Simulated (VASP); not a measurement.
These are LDA (Ceperley-Alder, Perdew-Zunger), VASP's LDA PAW potentials (set 64) (plane waves; VASP 6.6.1) values and carry that method's errors.

VASP ran on this input.

POSCAR:
```
ZrSe2
1.0
  1.8110486322  -3.1368284562   0.0000000000
  1.8110486322   3.1368284562   0.0000000000
  0.0000000000   0.0000000000   5.8299121066
Zr Se
1 2
Cart
  1.8110486322   3.1368284562   0.0000000000
  1.8110486322   1.0456115766   1.5527534533
  1.8110486322  -1.0456115766   4.2771586533
```

**INCAR**
```
! general
SYSTEM  = ZrSe2
PREC    = Accurate
ENCUT   = 520
LREAL   = .False.
LASPH   = .True.   ! aspherical one-centre terms

! electronic loop
EDIFF   = 1E-7   ! SCF stop (eV)
NELM    = 100   ! most electronic steps
ALGO    = Normal   ! blocked Davidson
LMAXMIX = 4   ! l cut-off of mixed one-centre charges

! smearing
ISMEAR  = 1   ! Methfessel-Paxton
SIGMA   = 0.1   ! width (eV)

! ions
IBRION  = 2   ! conjugate gradients
NSW     = 30   ! most ionic steps
ISIF    = 4   ! ions and shape, fixed volume
EDIFFG  = -0.01

! output
LWAVE   = .False.
LCHARG  = .False.
```

### KPOINTS
```
Regular mesh
0
G
  11 11 6
0 0 0
```

POTCAR, in this order: Zr_sv Se (LDA.64 set). Program: vasp_std.

Question: What does the run give for the energy per atom (σ→0), band gap (on the k-mesh)?

Answer: 
The energy per atom (σ→0) is -7.208 eV/atom and the band gap (on the k-mesh) is none (metal, semimetal or under 0.01 eV).

OSZICAR:
```
...
DAV:   1    -0.216269921662E+02   -0.25788E-02   -0.13861E-01  2688   0.296E+00    0.259E-01
DAV:   2    -0.216251586568E+02    0.18335E-02   -0.10535E-02  3320   0.619E-01    0.136E-01
DAV:   3    -0.216248475495E+02    0.31111E-03   -0.75733E-04  3368   0.187E-01    0.597E-02
DAV:   4    -0.216247558505E+02    0.91699E-04   -0.22735E-04  3600   0.110E-01    0.175E-02
DAV:   5    -0.216247538853E+02    0.19652E-05   -0.20468E-05  3040   0.308E-02    0.742E-03
DAV:   6    -0.216247537555E+02    0.12983E-06   -0.12569E-06  3744   0.698E-03    0.405E-03
DAV:   7    -0.216247537090E+02    0.46465E-07   -0.29698E-07  2336   0.319E-03
   5 F= -.21624754E+02 E0= -.21624801E+02  d E =-.244455E-02
```

The compound is ZrSe2 in the 1T layered structure. This cell is one point of a volume scan, at 0.94 of the reference volume. Symmetry was kept, so distortions that lower it aren't found.
